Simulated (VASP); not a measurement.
## Sr2MoO4 with PBEsol: from relaxation to properties

Wanted: the relaxed cell of Sr2MoO4 and its properties. The steps: relaxing cell and atoms (PBEsol), second relaxation, density, ELF and potential (PBEsol), band structure (PBEsol), density of states (PBEsol), vibrations at Γ (PBEsol), optical spectrum (PBEsol) and ionic relaxation at fixed cell (PBEsol), changed input. The start is a computed cell from the Materials Project.

Method: PBEsol, no spin polarisation; plane waves and PAW (Sr_sv, Mo_sv, O), in VASP 6.6.1.

## (1) The starting structure

Before any relaxation, the start is as follows. It takes space group I4/mmm (No. 139, tetragonal). The conventional cell has a = 3.894 Å, b = 3.894 Å, c = 12.967 Å, α = 90.00°, β = 90.00°, γ = 90.00°. Nearest to Sr lie 9 O at 2.44 to 2.76 Å. Mo has 6 O at 1.95 to 2.12 Å nearest. Nearest to O lie 2 Mo at 1.95 Å and 4 Sr at 2.74 Å. Nearest to O lie 1 Mo at 2.12 Å and 5 Sr at 2.44 to 2.76 Å. Farther neighbours and most contacts between anions are not listed.

As a file:

```xyz
7
Lattice="0.0000 -3.8936 0.0000 -3.8936 0.0000 0.0000 1.9468 -1.9468 -6.4837" Properties=species:S:1:pos:R:3 pbc="T T T"
Sr   -1.9468   -1.9468   -1.9314
Sr    0.0000   -3.8936   -4.5523
Mo    0.0000    0.0000    0.0000
O     0.0000   -1.9468    0.0000
O    -1.9468    0.0000    0.0000
O     0.0000   -3.8936   -2.1160
O    -1.9468   -1.9468   -4.3677
```

## (2) Relaxing cell and atoms (PBEsol)

Properties are meant for the cell that this level of theory prefers, so cell and atoms are relaxed first (ISIF = 3) until forces and stress are small; EDIFFG sets the threshold. PBEsol restores the gradient expansion of exchange and is tuned for the cells of solids.

The input, INCAR:

```
SYSTEM = Sr2MoO4
PREC = Accurate
ENCUT = 520
EDIFF = 1E-06
NELM = 100
ISMEAR = 0
SIGMA = 0.05
LREAL = .FALSE.
ALGO = Normal
GGA = PS
NBANDS = 36
LASPH = .TRUE.
LORBIT = 11
LWAVE = .FALSE.
LCHARG = .FALSE.
KPAR = 4
IBRION = 2
NSW = 60
ISIF = 3
EDIFFG = -0.01
```

The input, POSCAR:

```
Sr2MoO4
1.0
    0.0000000000     -3.8935614830      0.0000000000
   -3.8935614830      0.0000000000      0.0000000000
    1.9467807415     -1.9467807415     -6.4837030641
Sr Mo O
2 1 4
Direct
    0.3510579900      0.6489420100      0.2978840200
    0.6489420100      0.3510579900      0.7021159800
    0.0000000000      0.0000000000      0.0000000000
    0.5000000000      0.0000000000      0.0000000000
    0.0000000000      0.5000000000      0.0000000000
    0.8368215200      0.1631784800      0.3263569600
    0.1631784800      0.8368215200      0.6736430400
```

The input, KPOINTS:

```
Automatic mesh
0
Gamma
6 6 6
0 0 0
```

Potentials, in the order of the species: Sr_sv, Mo_sv and O (PBE family, release 64).

Command:

```console
$ mpirun -np 4 vasp_std
```

Output:

```text
[banner, memory and clock lines left out]
running    4 mpi-ranks, on    1 nodes
 distrk:  each k-point on    1 cores,    4 groups
 distr:  one band on    1 cores,    1 groups

 POSCAR found type information on POSCAR SrMoO
 POSCAR found :  3 types and       7 ions
|                                                                             |
|               ----> ADVICE to this user running VASP <----                  |
|                                                                             |
|     You enforced a specific xc type in the INCAR file but a different       |
|     [... a line on the potential file left out ...]
|     I HOPE YOU KNOW WHAT YOU ARE DOING!                                     |
|                                                                             |

 LDA part: xc-table for (Slater+PW92), standard interpolation
 POSCAR, INCAR and KPOINTS ok, starting setup
 FFT: planning ... GRIDC
 FFT: planning ... GRID_SOFT
 FFT: planning ... GRID
 WAVECAR not read
 entering main loop
       N       E                     dE             d eps       ncg     rms          rms(c)
DAV:   1     0.440074076735E+03    0.44007E+03   -0.31962E+04  2160   0.159E+03
DAV:   2    -0.349743811296E+02   -0.47505E+03   -0.46703E+03  2684   0.396E+02
DAV:   3    -0.620067813465E+02   -0.27032E+02   -0.26887E+02  3076   0.905E+01
DAV:   4    -0.625620896249E+02   -0.55531E+00   -0.55149E+00  3184   0.105E+01
DAV:   5    -0.625682620430E+02   -0.61724E-02   -0.61576E-02  2868   0.105E+00    0.474E+01
DAV:   6    -0.547427261838E+02    0.78255E+01   -0.54692E+01  2432   0.371E+01    0.238E+01
DAV:   7    -0.544359249605E+02    0.30680E+00   -0.67857E+00  2428   0.143E+01    0.156E+01
DAV:   8    -0.543552625979E+02    0.80662E-01   -0.90253E-01  2612   0.615E+00    0.310E+00
DAV:   9    -0.543378267772E+02    0.17436E-01   -0.14636E-01  2880   0.206E+00    0.422E-01
DAV:  10    -0.543385296673E+02   -0.70289E-03   -0.91668E-03  3104   0.513E-01    0.255E-01
DAV:  11    -0.543391265081E+02   -0.59684E-03   -0.13935E-03  2656   0.230E-01    0.139E-01
DAV:  12    -0.543391709062E+02   -0.44398E-04   -0.31949E-04  2784   0.108E-01    0.369E-02
DAV:  13    -0.543391753077E+02   -0.44015E-05   -0.21851E-05  3056   0.271E-02    0.184E-02
DAV:  14    -0.543391811064E+02   -0.57987E-05   -0.15469E-05  2812   0.212E-02    0.101E-02
DAV:  15    -0.543391812547E+02   -0.14828E-06   -0.38738E-06  2132   0.103E-02
   1 F= -.54339181E+02 E0= -.54337132E+02  d E =-.543392E+02
 curvature:   0.00 expect dE= 0.000E+00 dE for cont linesearch  0.000E+00
 trial: gam= 0.00000 g(F)=  0.160E-02 g(S)=  0.525E-01 ort = 0.000E+00 (trialstep = 0.100E+01)
 search vector abs. value=  0.541E-01
 bond charge predicted
       N       E                     dE             d eps       ncg     rms          rms(c)
DAV:   1    -0.547951355741E+02   -0.45595E+00   -0.12729E+01  2404   0.248E+01    0.811E+00
DAV:   2    -0.543976983281E+02    0.39744E+00   -0.13015E+00  2452   0.689E+00    0.200E+00
DAV:   3    -0.543425939678E+02    0.55104E-01   -0.16746E-01  2864   0.267E+00    0.872E-01
DAV:   4    -0.543386482827E+02    0.39457E-02   -0.17135E-02  3152   0.692E-01    0.677E-01
DAV:   5    -0.543392179873E+02   -0.56970E-03   -0.82252E-03  3536   0.388E-01    0.499E-01
DAV:   6    -0.543402663899E+02   -0.10484E-02   -0.22046E-03  3448   0.203E-01    0.711E-02
DAV:   7    -0.543402067235E+02    0.59666E-04   -0.42971E-04  2848   0.119E-01    0.256E-02
DAV:   8    -0.543402167301E+02   -0.10007E-04   -0.58530E-05  3204   0.371E-02    0.165E-02
DAV:   9    -0.543402206966E+02   -0.39665E-05   -0.72205E-06  2616   0.168E-02    0.553E-03
DAV:  10    -0.543402199737E+02    0.72289E-06   -0.14464E-06  1632   0.668E-03
   2 F= -.54340220E+02 E0= -.54338421E+02  d E =-.103872E-02
[...]
3 F= -.54353241E+02 E0= -.54351328E+02  d E =-.140593E-01
[...]
4 F= -.54353860E+02 E0= -.54351918E+02  d E =-.619870E-03
[...]
5 F= -.54353908E+02 E0= -.54351955E+02  d E =-.667725E-03
[...]
6 F= -.54353909E+02 E0= -.54351954E+02  d E =-.668494E-03
 curvature:  -0.65 expect dE=-0.986E-04 dE for cont linesearch -0.649E-08
 trial: gam= 0.13874 g(F)=  0.133E-03 g(S)=  0.191E-04 ort = 0.331E-05 (trialstep = 0.969E+00)
 search vector abs. value=  0.174E-03
 bond charge predicted
       N       E                     dE             d eps       ncg     rms          rms(c)
DAV:   1    -0.543540361758E+02   -0.12711E-03   -0.39338E-02  2160   0.101E+00    0.107E-01
DAV:   2    -0.543540032549E+02    0.32921E-04   -0.86643E-04  2564   0.166E-01    0.389E-02
DAV:   3    -0.543539939256E+02    0.93293E-05   -0.52118E-05  3060   0.384E-02    0.212E-02
DAV:   4    -0.543539935593E+02    0.36627E-06   -0.96534E-06  2840   0.167E-02
   7 F= -.54353994E+02 E0= -.54352029E+02  d E =-.845129E-04
 trial-energy change:   -0.000085  1 .order   -0.000086   -0.000148   -0.000025
 step:   1.1624(harm=  1.1624)  dis= 0.00215  next Energy=   -54.353998 (dE=-0.888E-04)
 reached required accuracy - stopping structural energy minimisation
```

Wall time 2.5 min (4 MPI ranks of AMD EPYC 7R13 (Zen 3), shared host); peak memory 1 GiB; 8.2 min of CPU time.

The logs omit lines about the potential files and the build; timing stands in the text.

Parts of OUTCAR (step 2):

```text
ion  position               nearest neighbor table
   1  0.351  0.649  0.298-   7 2.44   4 2.74   5 2.74   5 2.74   4 2.74   6 2.76   6 2.76   6 2.76
                             6 2.76   3 3.36   3 3.36   3 3.36   3 3.36   2 3.80   2 3.80   2 3.80
   2  0.649  0.351  0.702-   6 2.44   4 2.74   5 2.74   4 2.74   5 2.74   7 2.76   7 2.76   7 2.76
                             7 2.76   3 3.36   3 3.36   3 3.36   3 3.36   1 3.80   1 3.80   1 3.80
   3  0.000  0.000  0.000-   4 1.95   5 1.95   5 1.95   4 1.95   6 2.12   7 2.12   2 3.36   1 3.36
                             1 3.36   2 3.36   2 3.36   1 3.36   1 3.36   2 3.36
   4  0.500  0.000  0.000-   3 1.95   3 1.95   2 2.74   1 2.74   2 2.74   1 2.74
   5  0.000  0.500  0.000-   3 1.95   3 1.95   2 2.74   2 2.74   1 2.74   1 2.74
   6  0.837  0.163  0.326-   3 2.12   2 2.44   1 2.76   1 2.76   1 2.76   1 2.76
   7  0.163  0.837  0.674-   3 2.12   1 2.44   2 2.76   2 2.76   2 2.76   2 2.76

  LATTYP: Found a body centered tetragonal cell.
 ALAT       =     3.8935614830
 C/A-ratio  =     3.3304742162

 Subroutine GETGRP returns: Found 16 space group operations
 (whereof 16 operations were pure point group operations)

The static configuration has the point symmetry D_4h.

 Found     30 irreducible k-points:

   k-points           NKPTS =     30   k-points in BZ     NKDIM =     30   number of bands    NBANDS=     36

   dimension x,y,z NGX =    30 NGY =   30 NGZ =   54
   dimension x,y,z NGXF=    60 NGYF=   60 NGZF=  108

   ENCUT  =  520.0 eV  38.22 Ry    6.18 a.u.   7.24  7.24 13.10*2*pi/ulx,y,z

   NELECT =      58.0000    total number of electrons

 k-points in reciprocal lattice and weights: Automatic mesh
   0.00000000  0.00000000  0.00000000       0.005
   0.16666667  0.00000000 -0.00000000       0.037
   0.33333333  0.00000000  0.00000000       0.037
   0.50000000  0.00000000 -0.00000000       0.019
   0.16666667  0.16666667  0.00000000       0.019
   0.33333333  0.16666667  0.00000000       0.074
   0.50000000  0.16666667 -0.00000000       0.074
  -0.33333333  0.16666667  0.00000000       0.074
  -0.16666667  0.16666667  0.00000000       0.037
[...]
-0.16666667  0.16666667  0.33333333       0.019
   0.00000000  0.00000000  0.50000000       0.005

 average (electrostatic) potential at core
       1 -34.7131       2 -34.7131       3 -76.8403       4 -70.9847       5 -70.9847
       6 -69.3266       7 -69.3266

 E-fermi :   6.0765

 k-point     1 :       0.0000    0.0000    0.0000
  band No.  band energies     occupation
    ...
     27       2.9770      2.00000
     28       2.9770      2.00000
     29       4.2105      2.00000
     30       5.3656      2.00000
     31       5.3656      2.00000
     32       7.6550      0.00000
     33       8.3023      0.00000
     34       8.4492      0.00000
     35       9.1391      0.00000
     36       9.2093      0.00000

 k-point     2 :       0.1667    0.0000   -0.0000
  band No.  band energies     occupation
    ...
     27       2.8072      2.00000
     28       2.9169      2.00000
     29       5.0494      2.00000
     30       5.4664      2.00000
     31       5.6992      2.00000
     32       8.3004      0.00000
     33       8.6766      0.00000
     34       9.0016      0.00000
     35       9.7171      0.00000
     36       9.7556      0.00000

 k-point     3 :       0.3333    0.0000    0.0000
  band No.  band energies     occupation
    ...
     25       1.9161      2.00000
     26       2.5219      2.00000
     27       2.5349      2.00000
     28       2.7793      2.00000
     29       5.6701      2.00000
     30       6.4313      0.00000
     31       6.7194      0.00000
     32       8.9785      0.00000
     33       9.4797      0.00000
     34       9.8477      0.00000
    ...

  Total       -0.0165700     -0.0165700     -0.0173887      0.0000000     -0.0000000      0.0000000
  in kB       -0.2747352     -0.2747352     -0.2883101      0.0000000     -0.0000000      0.0000000
  external PRESSURE =      -0.2792602 kB  Pullay stress =       0.0000000 kB

  energy-cutoff  :      520.00
  volume of cell :       96.63
      direct lattice vectors                 reciprocal lattice vectors
    -0.000000000 -3.879790857 -0.000000000    -0.000000000 -0.257745852  0.077887668
    -3.879790857  0.000000000 -0.000000000    -0.257745852  0.000000000 -0.077887668
     1.939895429 -1.939895429 -6.419501517     0.000000000  0.000000000 -0.155775335

 POSITION                                       TOTAL-FORCE (eV/Angst)
 -----------------------------------------------------------------------------------
     -1.93990     -1.93990     -1.91292         0.000000     -0.000000      0.007143
      0.00000     -3.87979     -4.50658        -0.000000      0.000000     -0.007143
     -0.00000     -0.00000     -0.00000         0.000000     -0.000000      0.000000
      1.93990     -3.87979     -6.41950        -0.000000     -0.000000      0.000000
      0.00000     -1.93990     -6.41950         0.000000      0.000000      0.000000
      0.00000     -3.87979     -2.09619        -0.000000      0.000000     -0.002127
     -1.93990     -1.93990     -4.32331         0.000000     -0.000000      0.002127
 -----------------------------------------------------------------------------------
    total drift:                                0.000000     -0.000000     -0.000000

  FREE ENERGIE OF THE ION-ELECTRON SYSTEM (eV)
  ---------------------------------------------------
  free  energy   TOTEN  =       -54.3539935593 eV

  energy  without entropy=      -54.3500649075  energy(sigma->0) =      -54.35202923

 reached required accuracy - stopping structural energy minimisation

 total charge
# of ion       s       p       d       tot
------------------------------------------
    1        2.003   5.764   0.242   8.009
    2        2.003   5.764   0.242   8.009
    3        2.331   6.302   3.863  12.495
    4        1.560   3.495   0.000   5.056
    5        1.560   3.495   0.000   5.056
    6        1.549   3.410   0.000   4.959
    7        1.549   3.410   0.000   4.959
--------------------------------------------------
tot         12.553  31.642   4.347  48.542

[... 3 further parts left out ...]
```

This run has no spin polarisation, although Mo can carry a moment. The PAW data sets were made with PBE, which is usual practice but a small mismatch for other functionals. The run keeps the 16 symmetry operations of its start, so it cannot find a distortion of lower symmetry.

The steps of the relaxation:

```
step  energy less that of the first step (eV)  largest force (eV/Å)  pressure (GPa)  volume (Å³)
   1                                   0.0000                0.1253           -2.54        98.29
   2                                  -0.0010                0.2179            2.69        95.16
   3                                  -0.0141                0.0428            0.05        96.67
   4                                  -0.0147                0.0356           -0.01        96.67
   5                                  -0.0147                0.0333           -0.03        96.67
   6                                  -0.0147                0.0329           -0.03        96.67
   7                                  -0.0148                0.0071           -0.03        96.63
```

```csv
"conventional cell, symmetrised",before,after,change
a (Å),3.894,3.880,-0.4 %
b (Å),3.894,3.880,-0.4 %
c (Å),12.967,12.839,-1.0 %
volume (Å³/atom),14.04,13.80,-1.7 %
```

The relaxed structure:

```cif
data_structure
_symmetry_space_group_name_H-M 'P 1'
_symmetry_Int_Tables_number 1
_cell_length_a 3.8798
_cell_length_b 3.8798
_cell_length_c 6.9811
_cell_angle_alpha 106.134
_cell_angle_beta 73.866
_cell_angle_gamma 90.000
_cell_volume 96.63
loop_
_atom_site_label
_atom_site_type_symbol
_atom_site_fract_x
_atom_site_fract_y
_atom_site_fract_z
_atom_site_occupancy
Sr1 Sr 0.35101 0.64899 0.29799 1
Sr2 Sr 0.64899 0.35101 0.70201 1
Mo3 Mo 0.00000 0.00000 0.00000 1
O4 O 0.50000 0.00000 0.00000 1
O5 O 0.00000 0.50000 0.00000 1
O6 O 0.83673 0.16327 0.32654 1
O7 O 0.16327 0.83673 0.67346 1
```

This step gave:

* electrons: 58
* bands: 36
* irreducible k-points: 30
* symmetry operations: 16
* free energy (TOTEN): -54.3540 eV
* energy at zero smearing: -54.3520 eV
* Fermi energy: 6.077 eV
* pressure: -0.02793 GPa
* metallic: yes
* SCF cycles over all ionic steps: 52

It ends with a largest force of 0.007 eV/Å and a pressure of -0.03 GPa.

(Part 1 of 6 ends here.)

[Lines on the potential files, build, host, timing and source positions are cut from VASP's logs without a mark.]

[Logs are printed without paths, hosts, clocks, repeated set-up lines and the standing remarks that a program may print on its own settings, such as how far it seeks lower states.]

[Hosts, paths, dates, database ids (printed as entryN), source tags and the programs' standing remarks are cut or masked in the printed files.]

[A measured line is paired with the nearest computed mode of its activity, which favours agreement.]

[In band tables of VASP the shares of atoms and orbitals are scaled to a sum of 1 inside the atoms' spheres.]
